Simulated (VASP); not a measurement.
OSZICAR of a VASP run on W (bcc):

OSZICAR:
```
       N       E                     dE             d eps       ncg     rms          rms(c)
DAV:   1     0.750333668420E+02    0.75033E+02   -0.75874E+03  2288   0.137E+03
DAV:   2    -0.120365172936E+02   -0.87070E+02   -0.83988E+02  2486   0.325E+02
DAV:   3    -0.135764157812E+02   -0.15399E+01   -0.15215E+01  2622   0.429E+01
DAV:   4    -0.135846687256E+02   -0.82529E-02   -0.82536E-02  2468   0.344E+00
DAV:   5    -0.135847350997E+02   -0.66374E-04   -0.66375E-04  2558   0.312E-01    0.202E+01
DAV:   6    -0.130846985211E+02    0.50004E+00   -0.59575E-01  2432   0.103E+01    0.797E+00
DAV:   7    -0.129515270591E+02    0.13317E+00   -0.31775E-01  2519   0.703E+00    0.694E-01
DAV:   8    -0.129468381858E+02    0.46889E-02   -0.35783E-03  2348   0.867E-01    0.105E-01
DAV:   9    -0.129468597676E+02   -0.21582E-04   -0.69140E-05  2649   0.108E-01    0.575E-02
DAV:  10    -0.129468575077E+02    0.22599E-05   -0.11380E-05  2456   0.498E-02    0.146E-02
DAV:  11    -0.129468581635E+02   -0.65581E-06   -0.22202E-07  2398   0.530E-03    0.677E-04
DAV:  12    -0.129468579978E+02    0.16563E-06   -0.14638E-08  1249   0.132E-03    0.923E-05
DAV:  13    -0.129468580034E+02   -0.55913E-08   -0.77117E-10  1204   0.435E-04
   1 F= -.12846144E+02 E0= -.12846180E+02  d E =-.128461E+02
```

Which electronic solver shows in the log?

It is blocked Davidson (ALGO = Normal, or the opening steps of other solvers). The INCAR had ALGO = Normal.

Can the final energy be trusted as converged?

The calculation finished and met its thresholds. It stopped with EDIFF = 1E-7, NELM = 100, NSW = 40 and EDIFFG = -0.01 after 1 ionic step (PBE GGA, plane waves, VASP's PBE PAW potentials (set 64)).

The compound is W in the bcc structure. It was relaxed first under an external pressure of 1 GPa, and this run keeps that pressure (PSTRESS = 10, in kbar). The F and E0 of the last line therefore include the pressure–volume term, which the energies of the DAV lines lack.
